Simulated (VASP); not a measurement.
# SrBrCl (1T-SrClBr bilayer, like faces together) in VASP: single point with PBE

Aim: the single point of SrBrCl (1T-SrClBr bilayer, like faces together) with PBE.

Program: VASP 6.6.1. These are calculated values, not measurements. Logs are shortened: lines on timing, memory, paths and dates and some standing lists are left out, and cuts for length are marked.

### 1 The cell of the first run

The cell holds a slab with vacuum, 6 atoms: a = 4.519 Å, b = 4.519 Å, c = 26.281 Å, α = 90.00°, β = 90.00°, γ = 120.00°.

### 2 Single point, PBE, non-collinear spin, zero start, spin-orbit coupling

INCAR reads:

```
SYSTEM = SrBrCl
PREC     = Accurate       ! precision mode
ENCUT    = 520            ! plane-wave cutoff, eV
EDIFF    = 1E-7           ! SCF threshold, eV
ISMEAR   = -1             ! smearing method
SIGMA    = 0.02585        ! smearing width, eV
LREAL    = .FALSE.        ! projectors in reciprocal space
LASPH    = .TRUE.         ! aspherical terms in the spheres
NELM     = 150            ! most SCF steps
ALGO     = Normal         ! electronic algorithm
ISIF     = 2              ! what is computed and relaxed
LWAVE    = .FALSE.        ! write WAVECAR
LCHARG   = .FALSE.        ! write CHGCAR
MAGMOM   = 0 0 0 0 0 0 0 0 0 0 0 0 0 0 0 0 0 0 ! initial moments
LORBIT   = 11             ! projections on sites
LSORBIT  = .TRUE.         ! spin-orbit coupling
GGA_COMPAT= .FALSE.      
LORBMOM  = .TRUE.       
LDIPOL   = .TRUE.       
IDIPOL   = 3            
DIPOL    = 0.5 0.5 0.500
GGA      = PE             ! functional
NBANDS   = 64             ! bands
KPAR     = 4
```

KPOINTS reads:

```
regular mesh
0
G
  12 12 1
  0 0 0
```

POSCAR reads:

```
SrBrCl
1.0
    4.5187956956      0.0000000000      0.0000000000
   -2.2593978478      3.9133918669      0.0000000000
    0.0000000000      0.0000000000     26.2807844614
Br Sr Cl
2 2 2
Direct
    0.6666666667      0.3333333333      0.3424555311
    0.0000000000      0.0000000000      0.6575444689
    0.0000000000      0.0000000000      0.4032863674
    0.3333333333      0.6666666667      0.5967286451
    0.3333333333      0.6666666667      0.4529480891
    0.6666666667      0.3333333333      0.5475436151
```

Potentials or basis: VASP PAW PBE potentials, release 64 (Br, Sr_sv, Cl).

Launch:

```
$ cat potpaw_PBE.64/Br/POTCAR potpaw_PBE.64/Sr_sv/POTCAR potpaw_PBE.64/Cl/POTCAR > POTCAR
$ mpirun -np 4 vasp_ncl > vasp.out
```

OUTCAR:

```text
SYSTEM = SrBrCl
   PREC = Accurate
   ENCUT = 520
   EDIFF = 1E-7
   ISMEAR = -1
   LREAL = .FALSE.
   LASPH = .TRUE.
   NELM = 150
   ISIF = 2
   LORBIT = 11
   LSORBIT = .TRUE.
   GGA = PE

 ion  position               nearest neighbor table
   1  0.667  0.333  0.342-   3 3.06   3 3.06   3 3.06
   2  0.000  0.000  0.658-   4 3.06   4 3.06   4 3.06
   3  0.000  0.000  0.403-   5 2.92   5 2.92   5 2.92   1 3.06   1 3.06   1 3.06
   4  0.333  0.667  0.597-   6 2.91   6 2.91   6 2.91   2 3.06   2 3.06   2 3.06   5 3.78
   5  0.333  0.667  0.453-   3 2.92   3 2.92   3 2.92   4 3.78
   6  0.667  0.333  0.548-   4 2.91   4 2.91   4 2.91

  LATTYP: Found a hexagonal cell.
 ALAT       =     4.5187956956
 C/A-ratio  =     5.8158824235

  Lattice vectors:

 A1 = (   4.5187956956,   0.0000000000,   0.0000000000)
 A2 = (  -2.2593978478,   3.9133918669,   0.0000000000)
 A3 = (   0.0000000000,   0.0000000000,  26.2807844614)

Analysis of symmetry for initial positions (statically):
=====================================================================
 Subroutine PRICEL returns:
 Original cell was already a primitive cell.

 Routine SETGRP: Setting up the symmetry group for a
 hexagonal supercell.

 Subroutine GETGRP returns: Found  6 space group operations
 (whereof  6 operations were pure point group operations)
 out of a pool of 24 trial point group operations.

The static configuration has the point symmetry C_3v.

Analysis of symmetry for dynamics (positions and initial velocities):
=====================================================================
 Subroutine PRICEL returns:
 Original cell was already a primitive cell.

 Routine SETGRP: Setting up the symmetry group for a
 hexagonal supercell.

 Subroutine GETGRP returns: Found  6 space group operations
 (whereof  6 operations were pure point group operations)
 out of a pool of 24 trial point group operations.

The dynamic configuration has the point symmetry C_3v.

Analysis of structural, dynamic, and magnetic symmetry:
=====================================================================
 Subroutine PRICEL returns:
 Original cell was already a primitive cell.

 Routine SETGRP: Setting up the symmetry group for a
 hexagonal supercell.

 Subroutine GETGRP returns: Found  6 space group operations
 (whereof  6 operations were pure point group operations)
 out of a pool of 24 trial point group operations.

The overall configuration has the point symmetry C_3v.

 Subroutine INISYM returns: Found  6 space group operations
 (whereof  6 operations are pure point group operations),
 and found     1 'primitive' translations

----------------------------------------------------------------------------------------

                                     Primitive cell

  volume of cell :     464.7446

  direct lattice vectors                    reciprocal lattice vectors
     4.518795696  0.000000000  0.000000000     0.221297900  0.127766402  0.000000000
    -2.259397848  3.913391867  0.000000000     0.000000000  0.255532805  0.000000000
     0.000000000  0.000000000 26.280784461     0.000000000  0.000000000  0.038050615

  length of vectors
     4.518795696  4.518795696 26.280784461     0.255532805  0.255532805  0.038050615

  position of ions in fractional coordinates (direct lattice)
     0.666666667  0.333333333  0.342455531
     0.000000000  0.000000000  0.657544469
     0.000000000  0.000000000  0.403286367
     0.333333333  0.666666667  0.596728645
     0.333333333  0.666666667  0.452948089
     0.666666667  0.333333333  0.547543615

  ion indices of the primitive-cell ions
   primitive index   ion index
                 1           1
                 2           2
                 3           3
                 4           4
                 5           5
                 6           6

----------------------------------------------------------------------------------------

[... 1645 lines left out ...]
 [... further k-points ...]

 [bands above 60 left out]

------------------------ aborting loop because EDIFF is reached ----------------------------------------

 vacuum level on the upper side and lower side of the slab       (xc-potential included)         0.050        -0.240

  FORCE on cell =-STRESS in cart. coord.  units (eV):
  Direction    XX          YY          ZZ          XY          YZ          ZX
  --------------------------------------------------------------------------------------
  -------------------------------------------------------------------------------------
  Total        1.3493382      1.3493382      0.9372041     -0.0000000      0.0000000      0.0000000
  in kB        4.6517572      4.6517572      3.2309512     -0.0000000      0.0000000      0.0000000
  external PRESSURE =       4.1781552 kB  Pullay stress =       0.0000000 kB

 VOLUME and BASIS-vectors are now :
 -----------------------------------------------------------------------------
  energy-cutoff  :      520.00
  volume of cell :      464.74
      direct lattice vectors                 reciprocal lattice vectors
     4.518795696  0.000000000  0.000000000     0.221297900  0.127766402  0.000000000
    -2.259397848  3.913391867  0.000000000     0.000000000  0.255532805  0.000000000
     0.000000000  0.000000000 26.280784461     0.000000000  0.000000000  0.038050615

 POSITION                                       TOTAL-FORCE (eV/Angst)
 -----------------------------------------------------------------------------------
      2.25940      1.30446      9.00000        -0.000000      0.000000     -0.082962
      0.00000      0.00000     17.28078        -0.000000      0.000000      0.082847
      0.00000      0.00000     10.59868        -0.000000      0.000000     -0.058908
     -0.00000      2.60893     15.68250         0.000000     -0.000000      0.053085
     -0.00000      2.60893     11.90383         0.000000      0.000000      0.003640
      2.25940      1.30446     14.38988        -0.000000      0.000000      0.002298
 -----------------------------------------------------------------------------------
    total drift:                                0.000000     -0.000000     -0.000117

  FREE ENERGIE OF THE ION-ELECTRON SYSTEM (eV)
  ---------------------------------------------------
  free  energy   TOTEN  =       -24.1317668274 eV

  energy  without entropy=      -24.1317668274  energy(sigma->0) =      -24.13176683

 vacuum level on the upper side and lower side of the slab         3.062         2.766

 orbital moment (x)

 # of ion     p       d       tot
 ----------------------------------------
  1         0.000  -0.000  -0.000
  2         0.000   0.000   0.000
  3         0.000   0.000   0.000
  4         0.000   0.000   0.000
  5         0.000   0.000   0.000
  6         0.000   0.000   0.000
 ----------------------------------------
            0.000   0.000   0.000

 orbital moment (y)

 # of ion     p       d       tot
 ----------------------------------------
  1         0.000  -0.000   0.000
  2        -0.000  -0.000  -0.000
  3        -0.000   0.000   0.000
  4         0.000  -0.000  -0.000
  5        -0.000   0.000  -0.000
  6         0.000   0.000   0.000
 ----------------------------------------
            0.000  -0.000  -0.000

 orbital moment (z)

 # of ion     p       d       tot
 ----------------------------------------
  1         0.000   0.000   0.000
  2         0.000  -0.000  -0.000
  3         0.000   0.000   0.000
  4         0.000   0.000   0.000
  5         0.000   0.000   0.000
  6         0.000   0.000   0.000
 ----------------------------------------
            0.000   0.000   0.000

 Spin-Orbit-Coupling matrix elements

 Ion:    1  E_soc:     -0.0513853
 l=   1
     0.0000000    -0.0085816    -0.0085318
    -0.0085816     0.0000000    -0.0085816
    -0.0085318    -0.0085816     0.0000000
 l=   2
     0.0000000    -0.0000000     0.0000000    -0.0000000    -0.0000004
    -0.0000000     0.0000000     0.0000010     0.0000009    -0.0000000
     0.0000000     0.0000010     0.0000000     0.0000010     0.0000000
    -0.0000000     0.0000009     0.0000010     0.0000000    -0.0000000
    -0.0000004    -0.0000000     0.0000000    -0.0000000     0.0000000
 l=   3
     0.0000000     0.0000000     0.0000000     0.0000000     0.0000000     0.0000000     0.0000000
     0.0000000     0.0000000     0.0000000     0.0000000     0.0000000     0.0000000     0.0000000
     0.0000000     0.0000000     0.0000000     0.0000000     0.0000000     0.0000000     0.0000000
     0.0000000     0.0000000     0.0000000     0.0000000     0.0000000     0.0000000     0.0000000
[... 89 lines left out ...]
 l=   2
     0.0000000     0.0000000     0.0000000     0.0000000     0.0000000
     0.0000000     0.0000000     0.0000000     0.0000000     0.0000000
     0.0000000     0.0000000     0.0000000     0.0000000     0.0000000
     0.0000000     0.0000000     0.0000000     0.0000000     0.0000000
     0.0000000     0.0000000     0.0000000     0.0000000     0.0000000
 l=   3
     0.0000000     0.0000000     0.0000000     0.0000000     0.0000000     0.0000000     0.0000000
     0.0000000     0.0000000     0.0000000     0.0000000     0.0000000     0.0000000     0.0000000
     0.0000000     0.0000000     0.0000000     0.0000000     0.0000000     0.0000000     0.0000000
     0.0000000     0.0000000     0.0000000     0.0000000     0.0000000     0.0000000     0.0000000
     0.0000000     0.0000000     0.0000000     0.0000000     0.0000000     0.0000000     0.0000000
     0.0000000     0.0000000     0.0000000     0.0000000     0.0000000     0.0000000     0.0000000
     0.0000000     0.0000000     0.0000000     0.0000000     0.0000000     0.0000000     0.0000000

 total charge

# of ion       s       p       d       tot
------------------------------------------
    1        1.604   3.299   0.005   4.907
    2        1.604   3.299   0.005   4.908
    3        2.003   5.801   0.172   7.976
    4        2.003   5.801   0.174   7.978
    5        1.593   3.577   0.000   5.171
    6        1.593   3.579   0.000   5.172
--------------------------------------------------
tot         10.400  25.356   0.355  36.111

 magnetization (x)

# of ion       s       p       d       tot
------------------------------------------
    1        0.000  -0.000   0.000  -0.000
    2        0.000  -0.000   0.000  -0.000
    3        0.000   0.000   0.000   0.000
    4        0.000   0.000  -0.000  -0.000
    5        0.000   0.000   0.000   0.000
    6        0.000   0.000   0.000   0.000
--------------------------------------------------
tot          0.000  -0.000  -0.000  -0.000

 magnetization (y)

# of ion       s       p       d       tot
------------------------------------------
    1        0.000   0.000   0.000   0.000
    2        0.000   0.000   0.000   0.000
    3        0.000   0.000   0.000   0.000
    4        0.000   0.000   0.000   0.000
    5        0.000   0.000   0.000   0.000
    6        0.000  -0.000   0.000  -0.000
--------------------------------------------------
tot          0.000  -0.000   0.000   0.000

 magnetization (z)

# of ion       s       p       d       tot
------------------------------------------
    1        0.000   0.000  -0.000   0.000
    2        0.000  -0.000   0.000  -0.000
    3        0.000  -0.000   0.000   0.000
    4        0.000   0.000   0.000   0.000
    5       -0.000  -0.000   0.000  -0.000
    6       -0.000   0.000   0.000   0.000
--------------------------------------------------
tot          0.000   0.000   0.000   0.000
```

Run time: 19 min. Hardware: 4 MPI ranks of Intel Xeon 6975P-C (Granite Rapids), shared host; peak memory 2.6 GiB.

What came out:

```yaml
Free_energy: -24.1318 eV
Largest_force: 0.083 eV/Å
Net_moment: 0.00 μB per cell
Valence_electrons_inside_the_program's_atomic_spheres: Br 4.91; Sr 7.98; Cl 5.17
```

Forces on the atoms (eV/Å):
```
Br   0.000  0.000 -0.083
Br   0.000  0.000  0.083
Sr   0.000  0.000 -0.059
Sr   0.000  0.000  0.053
Cl   0.000  0.000  0.004
Cl   0.000  0.000  0.002
```

Moments on the atoms (μB; x, y, z):
```
Br  0.00 0.00 0.00
Br  0.00 0.00 0.00
Sr  0.00 0.00 0.00
Sr  0.00 0.00 0.00
Cl  0.00 0.00 0.00
Cl  0.00 0.00 0.00
```
